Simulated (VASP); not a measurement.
Output of a VASP run:

**OSZICAR**
```
       N       E                     dE             d eps       ncg     rms          rms(c)
DAV:   1     0.480951080205E+03    0.48095E+03   -0.21666E+04  2508   0.167E+03
DAV:   2     0.113457946757E+02   -0.46961E+03   -0.46002E+03  2554   0.478E+02
DAV:   3    -0.479732323578E+02   -0.59319E+02   -0.58096E+02  3680   0.164E+02
DAV:   4    -0.502144167408E+02   -0.22412E+01   -0.22194E+01  3132   0.312E+01
DAV:   5    -0.502800535391E+02   -0.65637E-01   -0.65538E-01  3316   0.552E+00    0.473E+01
DAV:   6    -0.431725652765E+02    0.71075E+01   -0.53834E+01  3750   0.640E+01    0.223E+01
DAV:   7    -0.423836678136E+02    0.78890E+00   -0.69421E+00  3788   0.311E+01    0.144E+01
DAV:   8    -0.422764037230E+02    0.10726E+00   -0.68777E-01  3906   0.906E+00    0.105E+00
DAV:   9    -0.422724772098E+02    0.39265E-02   -0.30975E-02  3121   0.138E+00    0.521E-01
DAV:  10    -0.422701098885E+02    0.23673E-02   -0.78957E-03  3350   0.106E+00    0.141E-01
DAV:  11    -0.422699976205E+02    0.11227E-03   -0.14680E-03  3040   0.263E-01    0.549E-02
DAV:  12    -0.422700095086E+02   -0.11888E-04   -0.69980E-05  3367   0.113E-01    0.317E-02
DAV:  13    -0.422700098027E+02   -0.29408E-06   -0.17751E-05  3139   0.310E-02    0.498E-03
DAV:  14    -0.422700098330E+02   -0.30267E-07   -0.60369E-07  1726   0.627E-03
   1 F= -.42270010E+02 E0= -.42270390E+02  d E =-.422700E+02
```

**OUTCAR**
```
------------------------ aborting loop because EDIFF is reached ----------------------------------------
  FORCE on cell =-STRESS in cart. coord.  units (eV):
  Direction    XX          YY          ZZ          XY          YZ          ZX
  --------------------------------------------------------------------------------------
  Total       -0.0666964     -0.0666964      0.0862329      0.0000000      0.0000000      0.0000000
  in kB       -1.6250127     -1.6250127      2.1010061      0.0000000      0.0000000      0.0000000
  external PRESSURE =      -0.3830064 kB  Pullay stress =       0.0000000 kB
  volume of cell :       65.76
      direct lattice vectors                 reciprocal lattice vectors
     4.542644204  0.000000000  0.000000000     0.220136105  0.000000000  0.000000000
     0.000000000  4.542644204  0.000000000     0.000000000  0.220136105  0.000000000
     0.000000000  0.000000000  3.186684183     0.000000000  0.000000000  0.313805806
  FREE ENERGIE OF THE ION-ELECTRON SYSTEM (eV)
  ---------------------------------------------------
  free  energy   TOTEN  =       -42.2700098330 eV

  energy  without entropy=      -42.2711499446  energy(sigma->0) =      -42.27038987

 reached required accuracy - stopping structural energy minimisation
```
(Selected blocks of OUTCAR.)

### POSCAR
```
IrO2
1
    4.5426442043     0.0000000000     0.0000000000
    0.0000000000     4.5426442043     0.0000000000
    0.0000000000     0.0000000000     3.1866841834
Ir O
2 4
Direct
  0.0000000000   0.0000000000   0.0000000000
  0.5000000000   0.5000000000   0.5000000000
  0.3082973773   0.3082973773   0.0000000000
  0.8082973773   0.1917026227   0.5000000000
  0.1917026227   0.8082973773   0.5000000000
  0.6917026227   0.6917026227   0.0000000000
```

**Question.** Write an INCAR and KPOINTS that could have produced this output.

**Answer.** One answer among several that fit: the input of the run itself, PBE GGA, plane waves, VASP's PBE PAW potentials (set 64).

**INCAR**
```
ALGO = Normal
EDIFF = 1E-6
EDIFFG = -0.02
ENCUT = 520
GGA = PE
IBRION = 2
ISIF = 3
ISMEAR = 1
LASPH = .TRUE.
LCHARG = .FALSE.
LMAXMIX = 6
LREAL = .FALSE.
LWAVE = .FALSE.
NELM = 100
NSW = 60
PREC = Accurate
SIGMA = 0.1
SYSTEM = IrO2
```

File KPOINTS:
```
Automatic mesh
0
Gamma
6 6 9
0 0 0
```

POTCAR, in this order: Ir O (PBE.64 set). Program: vasp_std.

The compound is IrO2 in the rutile structure. It was relaxed first. The start is the result of an earlier pass.
